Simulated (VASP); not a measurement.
# EuS (rocksalt prototype) (I4/mmm) in VASP: single point with PBE+U

Aim: the single point of EuS (rocksalt prototype) with PBE+U.

Everything below comes from runs of VASP 6.6.1. Logs are shortened: lines on timing, memory, paths and dates and some standing lists are left out, and cuts for length are marked.

### 1 The cell of the first run

Symmetry: I4/mmm, No. 139, tetragonal system. Conventional cell: a = 4.153 Å, b = 4.153 Å, c = 5.993 Å, α = 90.00°, β = 90.00°, γ = 90.00°. Eu (site symmetry 4/mmm) has 6 S at 2.94 to 3.00 Å within 3.9 Å. S (site symmetry 4/mmm) has 6 Eu at 2.94 to 3.00 Å within 3.9 Å.

### 2 Single point, PBE+U, collinear spin, ferromagnetic start

The input, INCAR:

```
SYSTEM = EuS
ALGO = Normal ; EDIFF = 1E-6
ENCUT = 600 ; GGA = PE
GGA_COMPAT = .False. ; ISIF = 2
ISMEAR = -1 ; ISPIN = 2
LASPH = .True. ; LCHARG = .True.
LDAU = .True. ; LDAUJ = 0 0
LDAUL = 3 -1 ; LDAUPRINT = 1
LDAUTYPE = 2 ; LDAUU = 6.6 0
LELF = .True. ; LMAXMIX = 6
LORBIT = 11 ; LREAL = .False.
LVHAR = .True. ; LWAVE = .False.
MAGMOM = 7 7 0 0 ; NBANDS = 35
NELM = 200 ; PREC = Accurate
SIGMA = 0.03
```

The input, KPOINTS:

```
k-points
0
Gamma
  6 6 5
  0 0 0
```

The input, POSCAR:

```
EuS
1.0
    0.0000000000     -2.9366192490     -2.9965502540
    0.0000000000      2.9366192490     -2.9965502540
    5.8732384979      0.0000000000      0.0000000000
Eu S
2 2
Direct
    0.5000000000      0.5000000000      0.5000000000
    0.0000000000      0.0000000000      0.0000000000
    0.5000000000      0.5000000000      0.0000000000
    0.0000000000      0.0000000000      0.5000000000
```

Potentials or basis: VASP PAW PBE potentials, release 64 (Eu, S).

Run with:

```console
cat potpaw_PBE.64/Eu/POTCAR potpaw_PBE.64/S/POTCAR > POTCAR
mpirun -np 1 vasp_std > vasp.out
```

OUTCAR:

```text
SYSTEM = EuS
   EDIFF = 1E-6
   ENCUT = 600
   GGA = PE
   ISIF = 2
   ISMEAR = -1
   ISPIN = 2
   LASPH = .True.
   LORBIT = 11
   LREAL = .False.
   NELM = 200
   PREC = Accurate

 ion  position               nearest neighbor table
   1  0.500  0.500  0.500-   3 2.94   3 2.94   4 2.94   4 2.94   4 3.00   4 3.00
   2  0.000  0.000  0.000-   4 2.94   4 2.94   3 2.94   3 2.94   3 3.00   3 3.00
   3  0.500  0.500  0.000-   1 2.94   1 2.94   2 2.94   2 2.94   2 3.00   2 3.00
   4  0.000  0.000  0.500-   2 2.94   2 2.94   1 2.94   1 2.94   1 3.00   1 3.00

  LATTYP: Found a base centered orthorhombic cell.
 ALAT       =     5.8732384980
 B/A-ratio  =     1.0204081632
 C/A-ratio  =     1.0000000000

  Lattice vectors:

 A1 = (   0.0000000000,  -2.9366192490,   2.9965502540)
 A2 = (   0.0000000000,  -2.9366192490,  -2.9965502540)
 A3 = (   5.8732384979,   0.0000000000,   0.0000000000)

Analysis of symmetry for initial positions (statically):
=====================================================================
 Subroutine PRICEL returns following result:

  LATTYP: Found a body centered tetragonal cell.
 ALAT       =     4.1530067694
 C/A-ratio  =     1.4430750636
[... 12 lines left out ...]
 Subroutine GETGRP returns: Found  8 space group operations
 (whereof  8 operations were pure point group operations)
 out of a pool of  8 trial point group operations.

The static configuration has the point symmetry D_2h.

Analysis of symmetry for dynamics (positions and initial velocities):
=====================================================================
 Subroutine PRICEL returns following result:

  LATTYP: Found a body centered tetragonal cell.
 ALAT       =     4.1530067694
 C/A-ratio  =     1.4430750636
[... 12 lines left out ...]
 Subroutine GETGRP returns: Found  8 space group operations
 (whereof  8 operations were pure point group operations)
 out of a pool of  8 trial point group operations.

The dynamic configuration has the point symmetry D_2h.

Analysis of structural, dynamic, and magnetic symmetry:
=====================================================================
 Subroutine PRICEL returns following result:

  LATTYP: Found a body centered tetragonal cell.
 ALAT       =     4.1530067694
 C/A-ratio  =     1.4430750636
[... 12 lines left out ...]
 Subroutine GETGRP returns: Found  8 space group operations
 (whereof  8 operations were pure point group operations)
 out of a pool of  8 trial point group operations.

The overall configuration has the point symmetry D_2h.

 Subroutine INISYM returns: Found  8 space group operations
 (whereof  8 operations are pure point group operations),
 and found     2 'primitive' translations

----------------------------------------------------------------------------------------

                                     Primitive cell

  volume of cell :      51.6829

  direct lattice vectors                    reciprocal lattice vectors
     2.936619249  0.000000000  2.996550254     0.170263816 -0.170263816  0.166858540
    -2.936619249  0.000000000  2.996550254    -0.170263816 -0.170263816  0.166858540
    -0.000000000 -2.936619249 -2.996550254     0.000000000 -0.340527632  0.000000000

  length of vectors
     4.195598412  4.195598412  4.195598412     0.292952738  0.292952738  0.340527632

[... 155 lines left out ...]
  o =  0.9743  v =  0.0000  0.0000  0.0000  0.0000  0.5578  0.0000 -0.8300  0.0000  0.0000  0.0000  0.0000  0.0000  0.0000  0.0000      0.0000  0.0000  0.0000  0.0000  0.0000  0.0000  0.0000  0.0000  0.0000  0.0000  0.0000  0.0000  0.0000  0.0000
  o =  0.9744  v =  0.8429 -0.0000  0.5380 -0.0000 -0.0000  0.0000  0.0000  0.0000  0.0000  0.0000  0.0000  0.0000  0.0000  0.0000      0.0000  0.0000  0.0000  0.0000  0.0000  0.0000  0.0000  0.0000  0.0000  0.0000  0.0000  0.0000  0.0000  0.0000
  o =  0.9754  v = -0.0000 -0.0000 -0.0000 -0.9994  0.0000  0.0344 -0.0000  0.0000  0.0000  0.0000  0.0000  0.0000  0.0000  0.0000      0.0000  0.0000  0.0000  0.0000  0.0000  0.0000  0.0000  0.0000  0.0000  0.0000  0.0000  0.0000  0.0000  0.0000
  o =  0.9760  v = -0.0000 -1.0000  0.0000  0.0000  0.0000 -0.0000  0.0000  0.0000  0.0000  0.0000  0.0000  0.0000  0.0000  0.0000      0.0000  0.0000  0.0000  0.0000  0.0000  0.0000  0.0000  0.0000  0.0000  0.0000  0.0000  0.0000  0.0000  0.0000
  o =  0.9764  v = -0.0000  0.0000  0.0000 -0.0000  0.8300  0.0000  0.5578  0.0000  0.0000  0.0000  0.0000  0.0000  0.0000  0.0000      0.0000  0.0000  0.0000  0.0000  0.0000  0.0000  0.0000  0.0000  0.0000  0.0000  0.0000  0.0000  0.0000  0.0000
  o =  0.9765  v = -0.5380  0.0000  0.8429  0.0000 -0.0000  0.0000 -0.0000  0.0000  0.0000  0.0000  0.0000  0.0000  0.0000  0.0000      0.0000  0.0000  0.0000  0.0000  0.0000  0.0000  0.0000  0.0000  0.0000  0.0000  0.0000  0.0000  0.0000  0.0000
  o =  0.9766  v =  0.0000 -0.0000 -0.0000  0.0344 -0.0000  0.9994 -0.0000  0.0000  0.0000  0.0000  0.0000  0.0000  0.0000  0.0000      0.0000  0.0000  0.0000  0.0000  0.0000  0.0000  0.0000  0.0000  0.0000  0.0000  0.0000  0.0000  0.0000  0.0000

atom =   2  type =  1  l = 3

 onsite density matrix

spin component  1

  0.9750 -0.0000 -0.0010 -0.0000 -0.0000  0.0000 -0.0000
 -0.0000  0.9760 -0.0000  0.0000  0.0000  0.0000 -0.0000
 -0.0010 -0.0000  0.9759 -0.0000 -0.0000 -0.0000 -0.0000
 -0.0000  0.0000 -0.0000  0.9754  0.0000  0.0000  0.0000
 -0.0000  0.0000 -0.0000  0.0000  0.9758 -0.0000  0.0010
  0.0000  0.0000 -0.0000  0.0000 -0.0000  0.9766 -0.0000
 -0.0000 -0.0000 -0.0000  0.0000  0.0010 -0.0000  0.9749

spin component  2

  0.0020 -0.0000  0.0010  0.0000  0.0000 -0.0000  0.0000
 -0.0000  0.0000  0.0000 -0.0000 -0.0000 -0.0000 -0.0000
  0.0010  0.0000  0.0014 -0.0000  0.0000  0.0000  0.0000
  0.0000 -0.0000 -0.0000  0.0024 -0.0000  0.0000  0.0000
  0.0000 -0.0000  0.0000 -0.0000  0.0014  0.0000 -0.0010
 -0.0000 -0.0000  0.0000  0.0000  0.0000  0.0008  0.0000
  0.0000 -0.0000  0.0000  0.0000 -0.0010  0.0000  0.0020

 occupancies and eigenvectors

  o =  0.0000  v =  0.0000  0.0000  0.0000  0.0000  0.0000  0.0000  0.0000  0.0000  1.0000 -0.0000  0.0000  0.0000  0.0000  0.0000      0.0000  0.0000  0.0000  0.0000  0.0000  0.0000  0.0000  0.0000  0.0000  0.0000  0.0000  0.0000  0.0000  0.0000
  o =  0.0007  v =  0.0000  0.0000  0.0000  0.0000  0.0000  0.0000  0.0000 -0.0000 -0.0000  0.0000  0.0000  0.8078 -0.0000  0.5894      0.0000  0.0000  0.0000  0.0000  0.0000  0.0000  0.0000  0.0000  0.0000  0.0000  0.0000  0.0000  0.0000  0.0000
  o =  0.0007  v =  0.0000  0.0000  0.0000  0.0000  0.0000  0.0000  0.0000  0.5895 -0.0000 -0.8078 -0.0000  0.0000  0.0000  0.0000      0.0000  0.0000  0.0000  0.0000  0.0000  0.0000  0.0000  0.0000  0.0000  0.0000  0.0000  0.0000  0.0000  0.0000
  o =  0.0008  v =  0.0000  0.0000  0.0000  0.0000  0.0000  0.0000  0.0000  0.0000 -0.0000 -0.0000  0.0003 -0.0000 -1.0000 -0.0000      0.0000  0.0000  0.0000  0.0000  0.0000  0.0000  0.0000  0.0000  0.0000  0.0000  0.0000  0.0000  0.0000  0.0000
  o =  0.0024  v =  0.0000  0.0000  0.0000  0.0000  0.0000  0.0000  0.0000  0.0000 -0.0000  0.0000 -1.0000 -0.0000 -0.0003  0.0000      0.0000  0.0000  0.0000  0.0000  0.0000  0.0000  0.0000  0.0000  0.0000  0.0000  0.0000  0.0000  0.0000  0.0000
  o =  0.0027  v =  0.0000  0.0000  0.0000  0.0000  0.0000  0.0000  0.0000 -0.0000  0.0000 -0.0000  0.0000 -0.5894 -0.0000  0.8078      0.0000  0.0000  0.0000  0.0000  0.0000  0.0000  0.0000  0.0000  0.0000  0.0000  0.0000  0.0000  0.0000  0.0000
  o =  0.0027  v =  0.0000  0.0000  0.0000  0.0000  0.0000  0.0000  0.0000 -0.8078 -0.0000 -0.5895 -0.0000  0.0000 -0.0000 -0.0000      0.0000  0.0000  0.0000  0.0000  0.0000  0.0000  0.0000  0.0000  0.0000  0.0000  0.0000  0.0000  0.0000  0.0000
  o =  0.9743  v =  0.0000  0.0000  0.0000 -0.0000 -0.5578  0.0000  0.8300  0.0000  0.0000  0.0000  0.0000  0.0000  0.0000  0.0000      0.0000  0.0000  0.0000  0.0000  0.0000  0.0000  0.0000  0.0000  0.0000  0.0000  0.0000  0.0000  0.0000  0.0000
  o =  0.9744  v =  0.8429 -0.0000  0.5380  0.0000  0.0000  0.0000 -0.0000  0.0000  0.0000  0.0000  0.0000  0.0000  0.0000  0.0000      0.0000  0.0000  0.0000  0.0000  0.0000  0.0000  0.0000  0.0000  0.0000  0.0000  0.0000  0.0000  0.0000  0.0000
  o =  0.9754  v = -0.0000  0.0000 -0.0000  0.9994 -0.0000 -0.0344  0.0000  0.0000  0.0000  0.0000  0.0000  0.0000  0.0000  0.0000      0.0000  0.0000  0.0000  0.0000  0.0000  0.0000  0.0000  0.0000  0.0000  0.0000  0.0000  0.0000  0.0000  0.0000
  o =  0.9760  v =  0.0000  1.0000 -0.0000 -0.0000 -0.0000 -0.0000 -0.0000  0.0000  0.0000  0.0000  0.0000  0.0000  0.0000  0.0000      0.0000  0.0000  0.0000  0.0000  0.0000  0.0000  0.0000  0.0000  0.0000  0.0000  0.0000  0.0000  0.0000  0.0000
  o =  0.9764  v =  0.0000  0.0000 -0.0000 -0.0000  0.8300 -0.0000  0.5578  0.0000  0.0000  0.0000  0.0000  0.0000  0.0000  0.0000      0.0000  0.0000  0.0000  0.0000  0.0000  0.0000  0.0000  0.0000  0.0000  0.0000  0.0000  0.0000  0.0000  0.0000
  o =  0.9765  v =  0.5380 -0.0000 -0.8429 -0.0000 -0.0000 -0.0000 -0.0000  0.0000  0.0000  0.0000  0.0000  0.0000  0.0000  0.0000      0.0000  0.0000  0.0000  0.0000  0.0000  0.0000  0.0000  0.0000  0.0000  0.0000  0.0000  0.0000  0.0000  0.0000
  o =  0.9766  v =  0.0000  0.0000 -0.0000  0.0344  0.0000  0.9994 -0.0000  0.0000  0.0000  0.0000  0.0000  0.0000  0.0000  0.0000      0.0000  0.0000  0.0000  0.0000  0.0000  0.0000  0.0000  0.0000  0.0000  0.0000  0.0000  0.0000  0.0000  0.0000

 number of electron      45.9999996 magnetization      13.9999990

 Free energy of the ion-electron system (eV)
  ---------------------------------------------------
  ext. energy  EPLUGINS =         0.00000000
  ---------------------------------------------------
  free energy    TOTEN  =       -38.14082127 eV

  energy without entropy =      -38.14081640  energy(sigma->0) =      -38.14081883

 E-fermi :   3.5098     XC(G=0):  -9.6557

 val. band max:        3.2945616910   @ k =   0.0000   0.0000   0.0000
 cond. band min:       3.7314522476   @ k =   0.5000   0.5000   0.0000
 fundamental gap:      0.4368905566
 Fermi energy:         3.5097737761

 spin component 1

 k-point     1 :       0.0000    0.0000    0.0000
  band No.  band energies     occupation
      1     -36.1713      1.00000
      2     -36.1498      1.00000
      3     -15.3415      1.00000
      4     -15.1830      1.00000
      5     -15.1697      1.00000
      6     -15.0637      1.00000
[... 1817 lines left out ...]
     34      13.4825      0.00000
     35      13.5950      0.00000

 [... further k-points ...]

------------------------ aborting loop because EDIFF is reached ----------------------------------------

  FORCE on cell =-STRESS in cart. coord.  units (eV):
  Direction    XX          YY          ZZ          XY          YZ          ZX
  --------------------------------------------------------------------------------------
  -------------------------------------------------------------------------------------
  Total        2.1555424      2.1639526      0.6188158      0.0000000      0.0000000      0.0000000
  in kB       33.4110644     33.5414235      9.5916903      0.0000000      0.0000000      0.0000000
  external PRESSURE =      25.5147261 kB  Pullay stress =       0.0000000 kB

 VOLUME and BASIS-vectors are now :
 -----------------------------------------------------------------------------
  energy-cutoff  :      600.00
  volume of cell :      103.37
      direct lattice vectors                 reciprocal lattice vectors
     0.000000000 -2.936619249 -2.996550254     0.000000000 -0.170263816 -0.166858540
     0.000000000  2.936619249 -2.996550254     0.000000000  0.170263816 -0.166858540
     5.873238498  0.000000000  0.000000000     0.170263816  0.000000000  0.000000000

 POSITION                                       TOTAL-FORCE (eV/Angst)
 -----------------------------------------------------------------------------------
      2.93662      0.00000     -2.99655         0.000000      0.000000     -0.000000
      0.00000      0.00000      0.00000        -0.000000     -0.000000      0.000000
      0.00000      0.00000     -2.99655        -0.000000      0.000000     -0.000000
      2.93662      0.00000      0.00000        -0.000000      0.000000     -0.000000
 -----------------------------------------------------------------------------------
    total drift:                                0.000000      0.000000     -0.000000

  FREE ENERGIE OF THE ION-ELECTRON SYSTEM (eV)
  ---------------------------------------------------
  free  energy   TOTEN  =       -38.1408212667 eV

  energy  without entropy=      -38.1408163976  energy(sigma->0) =      -38.14081883

 total charge

# of ion       s       p       d       f       tot
--------------------------------------------------
    1        2.030   5.793   0.254   6.832  14.909
    2        2.030   5.793   0.254   6.832  14.909
    3        1.317   2.460   0.000   0.000   3.777
    4        1.317   2.460   0.000   0.000   3.777
--------------------------------------------------
tot          6.695  16.506   0.508  13.663  37.373

 magnetization (x)

# of ion       s       p       d       f       tot
--------------------------------------------------
    1       -0.016  -0.117   0.046   6.812   6.725
    2       -0.016  -0.117   0.046   6.812   6.725
    3       -0.006  -0.057   0.000   0.000  -0.063
    4       -0.006  -0.057   0.000   0.000  -0.063
--------------------------------------------------
tot         -0.044  -0.348   0.092  13.625  13.325
```

Run time: 7.3 min. Hardware: 1 thread of Intel Xeon Platinum 8259CL at 2.50GHz (Skylake/Cascade Lake), shared host; peak memory 0.46 GiB.

Results:

```
Free energy                                           : -38.1408 eV
Pressure                                              : 2.6 GPa
Band gap on the k mesh                                : 0.44 eV
Net moment                                            : 14.00 μB per cell
Site moments                                          : Eu +6.72; S -0.06 μB
Valence electrons inside the program's atomic spheres : Eu 14.91; S 3.78
```

Stress tensor (GPa, compression positive):
```
3.34 0.00 0.00
0.00 3.35 0.00
0.00 0.00 0.96
```

Eigenvalues of the final occupation matrices:
| site | spin | trace | eigenvalues |
| --- | --- | --- | --- |
| site 1 f | 1 | 6.83 | 0.97 0.97 0.98 0.98 0.98 0.98 0.98 |
| site 1 f | 2 | 0.01 | 0.00 0.00 0.00 0.00 0.00 0.00 0.00 |
| site 2 f | 1 | 6.83 | 0.97 0.97 0.98 0.98 0.98 0.98 0.98 |
| site 2 f | 2 | 0.01 | 0.00 0.00 0.00 0.00 0.00 0.00 0.00 |

Caveat: spin-orbit coupling is left out, which moves the levels of the heavy elements.
